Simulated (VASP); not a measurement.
Input for VASP

INCAR:
```
SYSTEM = Rb
PREC = Accurate
ENCUT = 180
EDIFF = 1E-6
NELM = 100
ALGO = Normal
LREAL = .FALSE.
LASPH = .TRUE.
ISMEAR = 1
SIGMA = 0.1
GGA = PE
LMAXMIX = 4
LWAVE = .FALSE.
LCHARG = .FALSE.
ISIF = 3
IBRION = 2
NSW = 40
EDIFFG = -0.01
```

**POSCAR**
```
Rb
1
   -2.8250000000     2.8250000000     2.8250000000
    2.8250000000    -2.8250000000     2.8250000000
    2.8250000000     2.8250000000    -2.8250000000
Rb
1
Direct
  0.0000000000   0.0000000000   0.0000000000
```

**KPOINTS**
```
Automatic mesh
0
Gamma
7 7 7
0 0 0
```

POTCAR, in this order: Rb_sv (PBE.64 set). Program: vasp_std.

The run wrote:

**standard output**
```
...
 Reading from existing POTCAR
 LDA part: xc-table for (Slater+PW92), standard interpolation
 POSCAR, INCAR and KPOINTS ok, starting setup
 WAVECAR not read
 entering main loop
       N       E                     dE             d eps       ncg     rms          rms(c)
DAV:   1     0.195691299704E+02    0.19569E+02   -0.21756E+03   384   0.371E+02
DAV:   2    -0.395514367765E+00   -0.19965E+02   -0.19834E+02   352   0.932E+01
DAV:   3    -0.932720907594E+00   -0.53721E+00   -0.53720E+00   544   0.153E+01
DAV:   4    -0.934564769225E+00   -0.18439E-02   -0.18439E-02   488   0.821E-01
DAV:   5    -0.934566037904E+00   -0.12687E-05   -0.12687E-05   576   0.199E-02    0.915E-01
DAV:   6    -0.935448288539E+00   -0.88225E-03   -0.16508E-03   464   0.253E-01    0.559E-01
DAV:   7    -0.936565497184E+00   -0.11172E-02   -0.37339E-03   456   0.392E-01    0.537E-02
DAV:   8    -0.936674028116E+00   -0.10853E-03   -0.12690E-04   456   0.956E-02    0.911E-03
DAV:   9    -0.936677649364E+00   -0.36212E-05   -0.93121E-06   488   0.209E-02    0.818E-03
DAV:  10    -0.936678198513E+00   -0.54915E-06   -0.12886E-06   480   0.674E-03
   1 F= -.93667820E+00 E0= -.93666795E+00  d E =-.936678E+00
 curvature:   0.00 expect dE= 0.000E+00 dE for cont linesearch  0.000E+00
 trial: gam= 0.00000 g(F)=  0.469E-63 g(S)=  0.386E-02 ort = 0.000E+00 (trialstep = 0.100E+01)
 search vector abs. value=  0.386E-02
 bond charge predicted
       N       E                     dE             d eps       ncg     rms          rms(c)
DAV:   1    -0.970626999110E+00   -0.33949E-01   -0.74005E-01   320   0.632E+00    0.829E-01
DAV:   2    -0.945858444537E+00    0.24769E-01   -0.49305E-02   328   0.181E+00    0.383E-01
DAV:   3    -0.939299359552E+00    0.65591E-02   -0.36625E-02   480   0.118E+00    0.738E-02
DAV:   4    -0.939468281142E+00   -0.16892E-03   -0.36212E-04   368   0.171E-01    0.400E-02
DAV:   5    -0.939665920345E+00   -0.19764E-03   -0.17866E-04   496   0.114E-01    0.709E-03
DAV:   6    -0.939664231513E+00    0.16888E-05   -0.35687E-06   376   0.120E-02    0.235E-03
DAV:   7    -0.939662635364E+00    0.15961E-05   -0.56234E-07   248   0.646E-03    0.197E-04
DAV:   8    -0.939662613998E+00    0.21366E-07   -0.11922E-07   200   0.200E-03
   2 F= -.93966261E+00 E0= -.93965884E+00  d E =-.298442E-02
 trial-energy change:   -0.002984  1 .order   -0.002971   -0.003855   -0.002087
 step:   2.0777(harm=  2.1798)  dis= 0.00000  next Energy=    -0.940804 (dE=-0.413E-02)
 bond charge predicted
       N       E                     dE             d eps       ncg     rms          rms(c)
DAV:   1    -0.977534506007E+00   -0.37872E-01   -0.87525E-01   320   0.689E+00    0.896E-01
DAV:   2    -0.948322579764E+00    0.29212E-01   -0.59201E-02   328   0.199E+00    0.417E-01
DAV:   3    -0.940541855544E+00    0.77807E-02   -0.43596E-02   480   0.129E+00    0.798E-02
DAV:   4    -0.940735161134E+00   -0.19331E-03   -0.44581E-04   360   0.189E-01    0.432E-02
DAV:   5    -0.940966930298E+00   -0.23177E-03   -0.21526E-04   496   0.127E-01    0.817E-03
DAV:   6    -0.940964960705E+00    0.19696E-05   -0.37075E-06   384   0.120E-02    0.269E-03
DAV:   7    -0.940963296984E+00    0.16637E-05   -0.68373E-07   240   0.692E-03    0.164E-04
DAV:   8    -0.940963299580E+00   -0.25957E-08   -0.12240E-07   184   0.207E-03
   3 F= -.94096330E+00 E0= -.94096644E+00  d E =-.428510E-02
 curvature:  -1.08 expect dE=-0.252E-04 dE for cont linesearch -0.252E-04
 ZBRENT: extrapolating
 opt :   2.2586  next Energy=    -0.940990 (dE=-0.431E-02)
 bond charge predicted
       N       E                     dE             d eps       ncg     rms          rms(c)
DAV:   1    -0.942020940373E+00   -0.10576E-02   -0.24722E-02   320   0.116E+00    0.150E-01
DAV:   2    -0.941195385021E+00    0.82556E-03   -0.16983E-03   328   0.336E-01    0.707E-02
DAV:   3    -0.940974889548E+00    0.22050E-03   -0.12635E-03   480   0.220E-01    0.142E-02
DAV:   4    -0.940982405274E+00   -0.75157E-05   -0.14038E-05   368   0.332E-02    0.747E-03
DAV:   5    -0.940993971206E+00   -0.11566E-04   -0.61539E-06   504   0.218E-02    0.134E-03
DAV:   6    -0.940993369252E+00    0.60195E-06   -0.41302E-08   160   0.151E-03
   4 F= -.94099337E+00 E0= -.94099765E+00  d E =-.431517E-02
 curvature:  -1.16 expect dE=-0.588E-07 dE for cont linesearch -0.588E-07
 trial: gam=-0.00361 g(F)=  0.296E-64 g(S)=  0.505E-07 ort = 0.140E-04 (trialstep = 0.125E+01)
 search vector abs. value=  0.101E-09
 reached required accuracy - stopping structural energy minimisation
```

**OUTCAR**
```
------------------------ aborting loop because EDIFF is reached ----------------------------------------
  FORCE on cell =-STRESS in cart. coord.  units (eV):
  Direction    XX          YY          ZZ          XY          YZ          ZX
  --------------------------------------------------------------------------------------
  Total       -0.0005910     -0.0005910     -0.0005910     -0.0000000     -0.0000000      0.0000000
  in kB       -0.0110800     -0.0110800     -0.0110800     -0.0000000     -0.0000000      0.0000000
  external PRESSURE =      -0.0110800 kB  Pullay stress =       0.0000000 kB
  volume of cell :       85.45
      direct lattice vectors                 reciprocal lattice vectors
    -2.774761257  2.774761257  2.774761257     0.000000000  0.180195683  0.180195683
     2.774761257 -2.774761257  2.774761257     0.180195683  0.000000000  0.180195683
     2.774761257  2.774761257 -2.774761257     0.180195683  0.180195683  0.000000000
 POSITION                                       TOTAL-FORCE (eV/Angst)
 -----------------------------------------------------------------------------------
      0.00000      0.00000      0.00000         0.000000     -0.000000      0.000000
 -----------------------------------------------------------------------------------
    total drift:                               -0.000000     -0.000000      0.000000
  FREE ENERGIE OF THE ION-ELECTRON SYSTEM (eV)
  ---------------------------------------------------
  free  energy   TOTEN  =        -0.9409933693 eV

  energy  without entropy=       -0.9410062006  energy(sigma->0) =       -0.94099765

 reached required accuracy - stopping structural energy minimisation
```
(Selected blocks of OUTCAR.)

### Question
From input and log, find the fault in this run and mend it.

### Answer
The cause: ENCUT is too low for a cell relaxation, so Pulay stress biases the volume. The run ends without an error. Against the sound run, the energy per atom (σ→0) falls by 0.003 eV/atom; the volume falls by 5.2 %. To mend it, set ENCUT = 400.

The mended run (PBE GGA, plane waves, VASP's PBE PAW potentials (set 64)) meets the stopping criterion at its first step, so its cell stays at the starting volume (90.18 Å^3), with a pressure of 0.017 GPa left. A tighter EDIFFG would be needed to relax it further. Its OSZICAR ends with
```
   1 F= -.93783485E+00 E0= -.93782678E+00  d E =-.937835E+00
```

The compound is Rb in the bcc structure.
